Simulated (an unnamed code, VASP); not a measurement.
# Cross-check of Ti3Nb5C8 between VASP and the unnamed code, part 3 of 3

Wanted: the spread between two codes on one cell, functional and k mesh. Of the first pair: The structure shown is frame 19 of the unnamed code's trajectory.

VASP 6.6.1 and the unnamed code.

So far. Step 6 (VASP: single point, PBE, pair 2): The run ends at a pressure of 5.62 GPa, with forces up to 3.8 eV/Å.

## (9) VASP: single point, PBE, pair 3

Level of this step: PBE; plane waves and PAW (Nb_sv, C, Ti_sv) (VASP).

The same cell, functional, mesh and smearing now go to VASP, with its own data sets.

Contents of INCAR:

```
SYSTEM = Ti3Nb5C8
PREC = Accurate
ENCUT = 520
EDIFF = 1E-06
NELM = 120
ISMEAR = 0
SIGMA = 0.05
LREAL = Auto
ALGO = Normal
GGA = PE
NBANDS = 312
LASPH = .TRUE.
LORBIT = 11
LWAVE = .FALSE.
LCHARG = .FALSE.
ISIF = 2
GGA_COMPAT = .FALSE.
EFERMI = MIDGAP
NCORE = 2
```

Contents of POSCAR:

```
Ti3Nb5C8
1.0
    8.8336000000      0.0000000000      0.0000000000
    0.0000000000      8.8336000000      0.0000000000
    0.0000000000      0.0000000000      8.8336000000
Nb C Ti
20 32 12
Direct
    0.9926643724      0.9914983699      0.0038036588
    0.9987094729      0.2448039304      0.2505886615
    0.2548451368      0.0007471473      0.2476906358
    0.2520489947      0.2544602427      0.9998075530
    0.9923021192      0.9994000181      0.5141278754
    0.0071997826      0.2473849846      0.7503056512
    0.2594072632      0.2498075530      0.4945209201
    0.9884531788      0.5082639015      0.0056488861
    0.0028301032      0.7478604419      0.2529659482
    0.2447586488      0.5047998551      0.2451209020
    0.2497169897      0.7543809998      0.9824193987
    0.0059205760      0.4975661112      0.5002150878
    0.2470793335      0.7421549538      0.5067582865
    0.7447360080      0.0064979170      0.2474415867
    0.7483925014      0.2601657308      0.0068828111
    0.4983358993      0.2471698968      0.7418606231
    0.7374796233      0.9968755660      0.7619317153
    0.5084337077      0.5047432530      0.9836759645
    0.5173994747      0.4974302663      0.4861211737
    0.7459133309      0.7381248868      0.5089091650
    0.2470906539      0.0012339250      0.0063620721
    0.2537017750      0.2581959790      0.2469208477
    0.9970340518      0.0057507698      0.2492641732
    0.9900833182      0.2557734106      0.0108223148
    0.2379437602      0.0018225865      0.5061922659
    0.2495471835      0.2529093461      0.7571997826
    0.9980755298      0.9944303568      0.7473623438
    0.9967170802      0.2490943670      0.4986868321
    0.2501245245      0.5102336533      0.9906266981
    0.2597129143      0.7570865785      0.2535546097
    0.9921889151      0.4956982431      0.2526489766
    0.9993207752      0.7483698605      0.9995019018
    0.2512905271      0.4970680130      0.5142410795
    0.2451209020      0.7460944575      0.7467170802
    0.0121694439      0.4922907988      0.7619656765
    0.9912719616      0.7445888426      0.5122826481
    0.7367551168      0.0023093642      0.0142410795
    0.7397550263      0.2474302663      0.2597355552
    0.5042677957      0.9941020648      0.2474755479
    0.4960265350      0.2393588118      0.0051281471
    0.7441813077      0.9973397030      0.5087280384
    0.7452680674      0.2523772867      0.7622034052
    0.4994113385      0.9934341605      0.7673202318
    0.5011320413      0.2383060134      0.4978717624
    0.7354306285      0.5095997102      0.0034414055
    0.7517093824      0.7611958884      0.2532149973
    0.4975661112      0.5143203224      0.2397889875
    0.4948944938      0.7586148343      0.0045394856
    0.7454378736      0.4991396486      0.4973057417
    0.7561469842      0.7423134396      0.7602110125
    0.5026942583      0.5063054700      0.7418606231
    0.4975774316      0.7409889513      0.4957208839
    0.2527508604      0.9976227133      0.7497056693
    0.9957888064      0.7505999819      0.7511999638
    0.2627354646      0.4895738997      0.7489811628
    0.4994792610      0.9977132766      0.9967736823
    0.5026489766      0.2544376019      0.2446907263
    0.5058073719      0.9967510415      0.5014037312
    0.7429247419      0.2455737185      0.4965133128
    0.4994566202      0.7539168629      0.2423360804
    0.7537130955      0.4915210107      0.2556488861
    0.7348759283      0.7441020648      0.0032602789
    0.5086601159      0.7462755841      0.7398908712
    0.7576865604      0.4954831552      0.7358494838
```

Contents of KPOINTS:

```
Automatic mesh
0
Gamma
1 1 1
0 0 0
```

Potentials, in the order of the species: Nb_sv, C and Ti_sv (PBE family, release 64).

Run with:

```bash
$ mpirun -np 8 vasp_gam
```

Log:

```text
[... set-up lines as in an earlier step ...]
 entering main loop
       N       E                     dE             d eps       ncg     rms          rms(c)
DAV:   1     0.111472580322E+05    0.11147E+05   -0.28869E+05   624   0.207E+03
DAV:   2     0.154553118185E+04   -0.96017E+04   -0.93563E+04   640   0.810E+02
DAV:   3    -0.433336749362E+03   -0.19789E+04   -0.18331E+04   928   0.312E+02
DAV:   4    -0.751395119329E+03   -0.31806E+03   -0.30930E+03   912   0.115E+02
[...]
DAV:  19    -0.632212618998E+03   -0.77710E-06   -0.11190E-05   752   0.120E-02    0.709E-03
DAV:  20    -0.632212620108E+03   -0.11105E-05   -0.33671E-06   592   0.783E-03    0.372E-03
DAV:  21    -0.632212619785E+03    0.32353E-06   -0.10654E-06   456   0.374E-03
   1 F= -.63221262E+03 E0= -.63221075E+03  d E =-.373401E-02
```

Parts of OUTCAR (step 9):

```text
  Total       17.0961723     13.0553672     23.7218831     -0.0380562     -0.0333230      3.6369869
  in kB       39.7371101     30.3449542     55.1374344     -0.0884552     -0.0774535      8.4535500
  external PRESSURE =      41.7398329 kB  Pullay stress =       0.0000000 kB

 POSITION                                       TOTAL-FORCE (eV/Angst)
 -----------------------------------------------------------------------------------
      8.76880      8.75850      0.03360         0.223565      0.598286     -1.530081
      8.82220      2.16250      2.21360         0.288974      0.481859      0.086532
      2.25120      0.00660      2.18800         0.352829     -0.311027      0.411317
      2.22650      2.24780      8.83190         0.094744     -0.094532     -0.378849
      8.76560      8.82830      4.54160         0.063016     -0.310050     -2.080364
      0.06360      2.18530      6.62790        -1.345698      0.158108     -0.047462
      2.29150      2.20670      4.36840        -0.873681     -0.411617     -0.109868
      8.73160      4.48980      0.04990         0.580652     -0.413648     -1.735020
      0.02500      6.60630      2.23460        -0.743267      1.076925     -0.119245
      2.16210      4.45920      2.16530         1.205407      0.094291     -0.574004
      2.20590      6.66390      8.67830         0.653287     -0.722839      0.903338
      0.05230      4.39530      4.41870        -1.091594     -0.162070      0.489661
      2.18260      6.55590      4.47650         1.094495      1.054734     -0.601498
      6.57870      0.05740      2.18580         0.019768     -1.461802      0.876229
[...]
-----------------------------------------------------------------------------------
    total drift:                                0.031553      0.021282     -0.035504

  FREE ENERGIE OF THE ION-ELECTRON SYSTEM (eV)
  ---------------------------------------------------
  free  energy   TOTEN  =      -632.2126197847 eV

  energy  without entropy=     -632.2088857784  energy(sigma->0) =     -632.21075278

[... 2 parts as in an earlier step ...]

[... 1 further part left out ...]
[key lines of the parts left out:]
E-fermi :  11.7015
```

The run ends at a pressure of 4.17 GPa, with forces up to 3.3 eV/Å.

## (10) Differences

Forces on 9 of the 64 atoms, those with the largest forces and the largest differences (eV/Å; atoms numbered as in POSCAR):

| atom | unnamed code x, y, z | VASP x, y, z |
| --- | --- | --- |
| Nb5 | 0.066, -0.310, -2.091 | 0.063, -0.310, -2.080 |
| Nb19 | -3.274, -0.203, 0.445 | -3.261, -0.202, 0.445 |
| Nb20 | 0.443, 2.376, -1.757 | 0.442, 2.369, -1.754 |
| C27 | 0.064, 0.299, 2.028 | 0.050, 0.318, 2.016 |
| C38 | 0.711, 1.102, 0.066 | 0.733, 1.076, 0.043 |
| C43 | -1.079, 0.175, -1.806 | -1.055, 0.190, -1.808 |
| C44 | 0.125, 0.632, 0.138 | 0.102, 0.649, 0.160 |
| C45 | 2.298, -0.701, 0.203 | 2.288, -0.716, 0.192 |
| C49 | 1.873, -1.247, 0.663 | 1.853, -1.223, 0.665 |

The forces differ by 10 meV/Å r.m.s., which is 1.2 % of the r.m.s. force of 0.871 eV/Å (both taken over all components).

## (11) Summary of results

- r.m.s. force difference (single point, PBE, pair 1): 0.98 % of the r.m.s. force
- r.m.s. force difference (single point, PBE, pair 2): 0.97 % of the r.m.s. force
- r.m.s. force difference (single point, PBE, pair 3): 1.2 % of the r.m.s. force

What this shows: The r.m.s. force difference is 1.2 % of the r.m.s. force (single point, PBE, pair 3), within the 3 % picked in this series as the mark of a large difference. How closely two codes agree says nothing of how well the functional describes the real material.

[Lines on the potential files, build, host, timing and source positions are cut from VASP's logs without a mark.]

[Logs are printed without paths, hosts, clocks, repeated set-up lines and the standing remarks that a program may print on its own settings, such as how far it seeks lower states.]

[Hosts, paths, dates, database ids (printed as entryN), source tags and the programs' standing remarks are cut or masked in the printed files.]

[VASP runs that did not converge can be left out without a line of their own.]
